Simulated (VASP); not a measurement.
# ScPd (Pm-3m) in VASP: single point with r2SCAN

Aim: the single point of ScPd with r2SCAN.

All numbers are computed with VASP 6.6.1; they aren't measurements. Logs are shortened: lines on timing, memory, paths and dates and some standing lists are left out, and cuts for length are marked.

## 1. The cell of the first run

The structure is cubic, space group Pm-3m (No. 221). The conventional cell has a = 3.314 Å, b = 3.314 Å, c = 3.314 Å, α = 90.00°, β = 90.00°, γ = 90.00°. Sc (site symmetry m-3m) has 8 Pd at 2.87 Å as nearest neighbours. Around Pd (site symmetry m-3m) lie 8 Sc at 2.87 Å.

The cell was built by a generator and needn't be a form met in nature.

## 2. Single point, r2SCAN

Input file POSCAR:

```
ScPd
1.0
    3.3141324744      0.0000000000      0.0000000000
    0.0000000000      3.3141324744      0.0000000000
    0.0000000000      0.0000000000      3.3141324744
Sc Pd
1 1
Direct
    0.0000000000      0.0000000000      0.0000000000
    0.5000000000      0.5000000000      0.5000000000
```

Input file INCAR.step1:

```
SYSTEM = ScPd
PREC = Accurate
ENCUT = 520
ISMEAR = 0
SIGMA = 0.1
LREAL = .False.
LASPH = .True.
NELM = 100
NBANDS = 18
GGA = PE
ALGO = Normal
EDIFF = 1E-4
LWAVE = .True.
LCHARG = .False.
```

Input file INCAR.step2:

```
SYSTEM = ScPd
PREC = Accurate
ENCUT = 520
EDIFF = 1E-6
ISMEAR = 0
SIGMA = 0.1
LREAL = .False.
LASPH = .True.
NELM = 100
ALGO = Normal
ISIF = 2
LWAVE = .False.
LCHARG = .False.
METAGGA = R2SCAN
LMIXTAU = .True.
NBANDS = 18
ISTART = 1
```

Input file KPOINTS:

```
regular mesh
0
Gamma
  16 16 16
  0 0 0
```

Potentials or basis: VASP PAW PBE potentials, release 64 (Sc_sv, Pd).

Command:

```bash
cat potpaw_PBE.64/Sc_sv/POTCAR potpaw_PBE.64/Pd/POTCAR > POTCAR
cp INCAR.step1 INCAR
mpirun -np 1 vasp_std > vasp.out
cp INCAR.step2 INCAR
mpirun -np 1 vasp_std > vasp.out
```

OUTCAR:

```text
SYSTEM = ScPd
   PREC = Accurate
   ENCUT = 520
   EDIFF = 1E-6
   ISMEAR = 0
   LREAL = .False.
   LASPH = .True.
   NELM = 100
   ISIF = 2
   METAGGA = R2SCAN
   ISTART = 1

 ion  position               nearest neighbor table
   1  0.000  0.000  0.000-   2 2.87   2 2.87   2 2.87   2 2.87   2 2.87   2 2.87   2 2.87   2 2.87

   2  0.500  0.500  0.500-   1 2.87   1 2.87   1 2.87   1 2.87   1 2.87   1 2.87   1 2.87   1 2.87

  LATTYP: Found a simple cubic cell.
 ALAT       =     3.3141324744

  Lattice vectors:

 A1 = (   3.3141324744,   0.0000000000,   0.0000000000)
 A2 = (   0.0000000000,   3.3141324744,   0.0000000000)
 A3 = (   0.0000000000,   0.0000000000,   3.3141324744)

Analysis of symmetry for initial positions (statically):
=====================================================================
 Subroutine PRICEL returns:
 Original cell was already a primitive cell.

 Routine SETGRP: Setting up the symmetry group for a
 simple cubic supercell.

 Subroutine GETGRP returns: Found 48 space group operations
 (whereof 48 operations were pure point group operations)
 out of a pool of 48 trial point group operations.

The static configuration has the point symmetry O_h .

Analysis of symmetry for dynamics (positions and initial velocities):
=====================================================================
 Subroutine PRICEL returns:
 Original cell was already a primitive cell.

 Routine SETGRP: Setting up the symmetry group for a
 simple cubic supercell.

 Subroutine GETGRP returns: Found 48 space group operations
 (whereof 48 operations were pure point group operations)
 out of a pool of 48 trial point group operations.

The dynamic configuration has the point symmetry O_h .

 Subroutine INISYM returns: Found 48 space group operations
 (whereof 48 operations are pure point group operations),
 and found     1 'primitive' translations

----------------------------------------------------------------------------------------

                                     Primitive cell

  volume of cell :      36.4007

  direct lattice vectors                    reciprocal lattice vectors
     3.314132474  0.000000000  0.000000000     0.301738089  0.000000000  0.000000000
     0.000000000  3.314132474  0.000000000     0.000000000  0.301738089  0.000000000
     0.000000000  0.000000000  3.314132474     0.000000000  0.000000000  0.301738089

  length of vectors
     3.314132474  3.314132474  3.314132474     0.301738089  0.301738089  0.301738089

  position of ions in fractional coordinates (direct lattice)
     0.000000000  0.000000000  0.000000000
     0.500000000  0.500000000  0.500000000

  ion indices of the primitive-cell ions
   primitive index   ion index
                 1           1
                 2           2

----------------------------------------------------------------------------------------

 KPOINTS: regular mesh

Automatic generation of k-mesh.
 Grid dimensions read from file:
 generate k-points for:   16   16   16

 Generating k-lattice:

  Cartesian coordinates                     Fractional coordinates (reciprocal lattice)
     0.018858631  0.000000000  0.000000000     0.062500000  0.000000000  0.000000000
     0.000000000  0.018858631  0.000000000     0.000000000  0.062500000  0.000000000
     0.000000000  0.000000000  0.018858631     0.000000000  0.000000000  0.062500000

  Length of vectors
     0.018858631  0.018858631  0.018858631

  Shift w.r.t. Gamma in fractional coordinates (k-lattice)
     0.000000000  0.000000000  0.000000000

 Subroutine IBZKPT returns following result:
 ===========================================

 Found    165 irreducible k-points:

 Following reciprocal coordinates:
            Coordinates               Weight
  0.000000  0.000000  0.000000      1.000000
  0.062500  0.000000  0.000000      6.000000
  0.125000  0.000000  0.000000      6.000000
  0.187500  0.000000  0.000000      6.000000
  0.250000  0.000000  0.000000      6.000000
  0.312500  0.000000  0.000000      6.000000
[... 16 lines left out ...]
  0.437500  0.125000  0.000000     24.000000
  0.500000  0.125000  0.000000     12.000000
 [... further k-points ...]
   k-points           NKPTS =    165   k-points in BZ     NKDIM =    165   number of bands    NBANDS=     18
   number of dos      NEDOS =    301   number of ions     NIONS =      2
   total plane-waves  NPLWV =  21952
   dimension x,y,z NGX =    28 NGY =   28 NGZ =   28
   dimension x,y,z NGXF=    56 NGYF=   56 NGZF=   56
   ions per type =               1   1
   NGX,Y,Z   is equivalent  to a cutoff of  14.05, 14.05, 14.05 a.u.
   NGXF,Y,Z  is equivalent  to a cutoff of  28.09, 28.09, 28.09 a.u.
 SYSTEM =  ScPd
   PREC   = accura    normal or accurate (medium, high low for compatibility)
   ISTART =      1    job   : 0-new  1-cont  2-samecut
   ICHARG =      0    charge: 1-file 2-atom 10-const
   ISPIN  =      1    spin polarized calculation?
   LNONCOLLINEAR =      F non collinear calculations
   LSORBIT =      F    spin-orbit coupling
   LASPH  =      T    aspherical Exc in radial PAW
   ENCUT  =  520.0 eV  38.22 Ry    6.18 a.u.   6.16  6.16  6.16*2*pi/ulx,y,z
   NELM   =    100;   NELMIN=  2; NELMDL=  0     # of ELM steps
   EDIFF  = 0.1E-05   stopping-criterion for ELM
   LREAL  =      F    real-space projection
   EDIFFG = 0.1E-04   stopping-criterion for IOM
   NSW    =      0    number of steps for IOM
   IBRION =     -1    ionic relax: 0-MD 1-quasi-New 2-CG
   NFREE  =      0    steps in history (QN), initial steepest desc. (CG)
   ISIF   =      2    stress and relaxation
   ISYM   =      2    0-nonsym 1-usesym 2-fastsym
   POTIM  = 0.5000    time-step for ionic-motion
   TEBEG  =    0.0;   TEEND  =   0.0 temperature during run
   PSTRESS=    0.0 pullay stress
   NELECT =      21.0000    total number of electrons
   NUPDOWN=      -1.0000    fix difference up-down
   EMIN   =  10.00;   EMAX   =-10.00  energy-range for DOS
   EFERMI =   0.00;   METHOD = LEGACY
   ISMEAR =     0;   SIGMA  =   0.10  broadening in eV -4-tet -1-fermi 0-gaus
   EFERMI_NEDOS =   21; number of points for ismear=-14 and -15
   IALGO  =     38    algorithm
   IMIX   =      4    mixing-type and parameters
     AMIX     =   0.40;   BMIX     =  1.00
     AMIX_MAG =   1.60;   BMIX_MAG =  1.00
  volume/ion in A,a.u.               =      18.20       122.82
  Fermi-wavevector in a.u.,A,eV,Ry     =   1.362840  2.575393 25.270531  1.857332
  Thomas-Fermi vector in A             =   2.489294
   LORBIT       =      0    0 simple, 1 ext, 2 COOP (PROOUT), +10 PAW based schemes
   METAGGA = R2SCAN    functional components
   LHFCALC =     F    Hartree Fock is set to
   AEXX    =    0.0000 exact exchange contribution
   IVDW    =     0    specifies the selected vdW correction
   LEPSILON=     F    determine dielectric tensor
   LRPA    =     F    only Hartree local field effects (RPA)
 non-spin polarized calculation
 Gauss-broadening in eV      SIGMA  =   0.10
  energy-cutoff  :      520.00
  volume of cell :       36.40
 maximum number of plane-waves:       996
 NGX is ok and might be reduce to    28
   NGX = 13   NGY = 13   NGZ = 13

 number of electron      20.9999998 magnetization

 Free energy of the ion-electron system (eV)
  ---------------------------------------------------
  ext. energy  EPLUGINS =         0.00000000
  ---------------------------------------------------
  free energy    TOTEN  =       -36.16943487 eV

  energy without entropy =      -36.16312858  energy(sigma->0) =      -36.16628173

 E-fermi :   7.2179     XC(G=0): -12.4618

 val. band max:        7.2036676574   @ k =   0.3750   0.3750   0.3125
 cond. band min:       7.2188213445   @ k =   0.4375   0.3750   0.3125
 fundamental gap:      0.0151536870
 Fermi energy:         7.2179062706

 k-point     1 :       0.0000    0.0000    0.0000
  band No.  band energies     occupation
      1     -44.9598      2.00000
      2     -22.5151      2.00000
      3     -22.5151      2.00000
      4     -22.5151      2.00000
      5       0.1256      2.00000
      6       2.3648      2.00000
[... 10 lines left out ...]
     17      14.9441      0.00000
     18      14.9441      0.00000

 k-point     2 :       0.0625    0.0000    0.0000
  band No.  band energies     occupation
      1     -44.9592      2.00000
      2     -22.5228      2.00000
      3     -22.5147      2.00000
      4     -22.5147      2.00000
      5       0.1944      2.00000
      6       2.3870      2.00000
[... 10 lines left out ...]
     17      15.1427      0.00000
     18      15.1427      0.00000

 k-point     3 :       0.1250    0.0000    0.0000
  band No.  band energies     occupation
      1     -44.9572      2.00000
      2     -22.5447      2.00000
      3     -22.5133      2.00000
      4     -22.5133      2.00000
      5       0.3975      2.00000
      6       2.4517      2.00000
[... 10 lines left out ...]
     17      15.6819      0.00000
     18      15.6819      0.00000

 k-point     4 :       0.1875    0.0000    0.0000
  band No.  band energies     occupation
      1     -44.9543      2.00000
      2     -22.5773      2.00000
      3     -22.5112      2.00000
      4     -22.5112      2.00000
      5       0.7230      2.00000
      6       2.5529      2.00000
[... 375 lines left out ...]
      4     -22.5016      2.00000
      5       2.1991      2.00000
      6       3.0063      2.00000
[... 10 lines left out ...]
     17      17.6815      0.00000
     18      19.7024      0.00000

 k-point    23 :       0.4375    0.1250    0.0000
  band No.  band energies     occupation
      1     -44.9403      2.00000
      2     -22.7018      2.00000
      3     -22.5294      2.00000
      4     -22.5001      2.00000
      5       2.4787      2.00000
      6       3.1106      2.00000
[... 10 lines left out ...]
     17      18.4243      0.00000
     18      20.3774      0.00000

 k-point    24 :       0.5000    0.1250    0.0000
  band No.  band energies     occupation
      1     -44.9397      2.00000
      2     -22.7092      2.00000
      3     -22.5288      2.00000
      4     -22.4996      2.00000
      5       2.5785      2.00000
      6       3.1699      2.00000
[... 10 lines left out ...]
     17      18.8495      0.00000
     18      19.9686      0.00000

 [... further k-points ...]
[... 5 lines left out ...]
  --------------------------------------------------------------------------------------
  -------------------------------------------------------------------------------------
  Total       -0.3866437     -0.3866437     -0.3866437     -0.0000000     -0.0000000      0.0000000
  in kB      -17.0181347    -17.0181347    -17.0181347     -0.0000000     -0.0000000      0.0000000
  external PRESSURE =     -17.0181347 kB  Pullay stress =       0.0000000 kB

 VOLUME and BASIS-vectors are now :
 -----------------------------------------------------------------------------
  energy-cutoff  :      520.00
  volume of cell :       36.40
      direct lattice vectors                 reciprocal lattice vectors
     3.314132474  0.000000000  0.000000000     0.301738089  0.000000000  0.000000000
     0.000000000  3.314132474  0.000000000     0.000000000  0.301738089  0.000000000
     0.000000000  0.000000000  3.314132474     0.000000000  0.000000000  0.301738089

 POSITION                                       TOTAL-FORCE (eV/Angst)
 -----------------------------------------------------------------------------------
      0.00000      0.00000      0.00000         0.000000      0.000000      0.000000
      1.65707      1.65707      1.65707         0.000000      0.000000      0.000000
 -----------------------------------------------------------------------------------
    total drift:                                0.000000      0.000000      0.000000

  FREE ENERGIE OF THE ION-ELECTRON SYSTEM (eV)
  ---------------------------------------------------
  free  energy   TOTEN  =       -36.1694348744 eV

  energy  without entropy=      -36.1631285833  energy(sigma->0) =      -36.16628173
```

Wall time 3.8 min (1 thread of Intel Xeon Platinum 8488C (Sapphire Rapids), shared host); peak memory 0.25 GiB.

Results:

```
Free energy            : -36.1694 eV
Pressure               : -1.7 GPa
Band gap on the k mesh : none (metal or under the smearing width)
```

Levels at points of the mesh, in eV from the Fermi level:
| k point | band 6 | band 7 | band 8 | band 9 | band 10 | band 11 | band 12 | band 13 | band 14 | band 15 |
| --- | --- | --- | --- | --- | --- | --- | --- | --- | --- | --- |
| (0.00, 0.00, 0.00) | -4.85 | -4.85 | -3.02 | -3.02 | -3.02 | 1.26 | 1.26 | 3.27 | 3.27 | 3.27 |
| (0.50, 0.00, 0.00) | -4.15 | -3.34 | -3.34 | -3.14 | -2.76 | -0.88 | 0.17 | 1.37 | 1.37 | 2.81 |
| (0.50, 0.50, 0.00) | -4.82 | -3.80 | -3.80 | -2.13 | -0.63 | 0.46 | 0.46 | 1.73 | 3.09 | 3.09 |
| (0.50, 0.50, 0.50) | -4.20 | -4.20 | -2.09 | -2.09 | -1.20 | -1.20 | -1.20 | 3.73 | 3.73 | 5.75 |

Caveat: the PAW data sets were made with another functional, which shifts forces and pressure a little.
